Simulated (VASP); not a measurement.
Given:

```
CELL_PARAMETERS angstrom
      0.00000     3.08817     3.08817
      3.08817     0.00000     3.08817
      3.08817     3.08817     0.00000
ATOMIC_POSITIONS crystal
  Ba 0.00000 0.00000 0.00000
  F  0.25000 0.25000 0.25000
  F  0.75000 0.75000 0.75000
```

Computed with PBEsol GGA, VASP's PBE PAW potentials (set 64) (plane waves; VASP). Run with 600 eV cut-off, 6×6×6 Γ-centred mesh, Gaussian smearing of 0.050 eV, potentials Ba_sv F.

Energy and stress use the plane-wave basis of the starting cell.

Question: The ions, cell shape and volume at an external pressure of 15.0 GPa are relaxed. Predict the relaxed structure.

Answer: 
```
CELL_PARAMETERS angstrom
      0.00000     2.92386     2.92386
      2.92386     0.00000     2.92386
      2.92386     2.92386     0.00000
ATOMIC_POSITIONS crystal
  Ba 0.00000 0.00000 0.00000
  F  0.25000 0.25000 0.25000
  F  0.75000 0.75000 0.75000
```
Space group Fm-3m (225), at a tolerance of 0.03 Å.

Question: How do energy and volume change from the first to the last step?

Answer: The energy (σ→0) changes by +118.1 meV/atom and the volume by -15.1 %, in 6 ionic steps.

```tsv
step	E(σ→0) (eV)	max force (eV/Å)	pressure (GPa)	volume (Å³)
1	-17.6452	0.000	0.00	58.90
2	-16.4970	0.000	33.79	44.58
3	-17.3015	0.000	14.70	50.11
4	-17.2860	0.000	15.13	49.94
5	-17.2944	0.000	14.90	50.03
6	-17.2909	0.000	14.99	49.99
```

The compound is BaF2 in the fluorite structure. This run relaxes it under an external pressure of 15 GPa. Real BaF2 turns into denser phases (first the cotunnite type) well below this pressure, so the result is the compressed fluorite phase, not the stable one. Symmetry was kept, so distortions that lower it aren't found.
